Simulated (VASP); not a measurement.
Data:

```
YN
1.0
    0.00000     2.45244     2.45244
    2.45244     0.00000     2.45244
    2.45244     2.45244     0.00000
Y N
1 1
Direct
  0.00000   0.00000   0.00000
  0.50000   0.50000   0.50000
```

Method: PBE GGA, VASP's PBE PAW potentials (set 64) (plane waves; VASP). Numerical set-up: 600 eV cut-off, 8×8×8 Γ-centred mesh, Gaussian smearing of 0.050 eV, potentials Y_sv N.

Each row applies one change to this cell, which was relaxed at other settings and keeps the small stress of the first row; at a fixed cut-off the stress holds a Pulay part, so it need not integrate to ΔE exactly. Stress is in GPa, positive when the cell is compressed; gaps are those on the k-mesh, and 0.00 means metallic.

| change | ΔE (meV/atom) | σxx | σyy | σzz | largest shear component, with its sign (GPa) | largest force (eV/Å) | gap (eV) |
|---|---|---|---|---|---|---|---|
| none | 0.0 | -0.11 | -0.11 | -0.11 | 0.00 | 0.000 | 0.20 |
| atom 2 (N) moved by -0.050 Å along y | 0.7 | -0.22 | 0.29 | -0.22 | 0.00 | 0.065 | 0.22 |
| shear strain γ_yz = +1.5 % | 1.3 | -0.13 | -0.10 | -0.10 | -1.87 | 0.000 | 0.17 |
| uniaxial strain of +0.5 % along y | 0.3 | -0.52 | -1.63 | -0.52 | 0.00 | 0.000 | 0.20 |
| uniaxial strain of -1.5 % along y | [?] | [?] | [?] | [?] | [?] | [?] | [?] |
| atom 2 (N) moved by -0.075 Å along x | 1.9 | 0.79 | -0.32 | -0.32 | 0.00 | 0.125 | 0.24 |
| atom 1 (Y) moved by -0.150 Å along z | 11.4 | -0.71 | -0.71 | 3.59 | 0.00 | 0.413 | 0.36 |
| shear strain γ_xy = -3.0 % | [?] | [?] | [?] | [?] | [?] | [?] | [?] |
| atom 2 (N) moved by -0.150 Å along x | 11.4 | 3.59 | -0.71 | -0.71 | 0.00 | 0.413 | 0.36 |

Task: Fill in the missing entries.

Result: 
- shear strain γ_xy = -3.0 %, ΔE (meV/atom): 5.2
- shear strain γ_xy = -3.0 %, σxx: -0.05
- shear strain γ_xy = -3.0 %, σyy: -0.05
- shear strain γ_xy = -3.0 %, σzz: -0.19
- shear strain γ_xy = -3.0 %, largest shear component, with its sign (GPa): 3.73
- shear strain γ_xy = -3.0 %, largest force (eV/Å): 0.000
- shear strain γ_xy = -3.0 %, gap (eV): 0.13
- uniaxial strain of -1.5 % along y, ΔE (meV/atom): 3.6
- uniaxial strain of -1.5 % along y, σxx: 1.16
- uniaxial strain of -1.5 % along y, σyy: 5.06
- uniaxial strain of -1.5 % along y, σzz: 1.16
- uniaxial strain of -1.5 % along y, largest shear component, with its sign (GPa): 0.00
- uniaxial strain of -1.5 % along y, largest force (eV/Å): 0.000
- uniaxial strain of -1.5 % along y, gap (eV): 0.10

Failed runs are left out, and for metals the shear rows, which the mesh's noise covers.

The compound is YN in the rock salt structure.
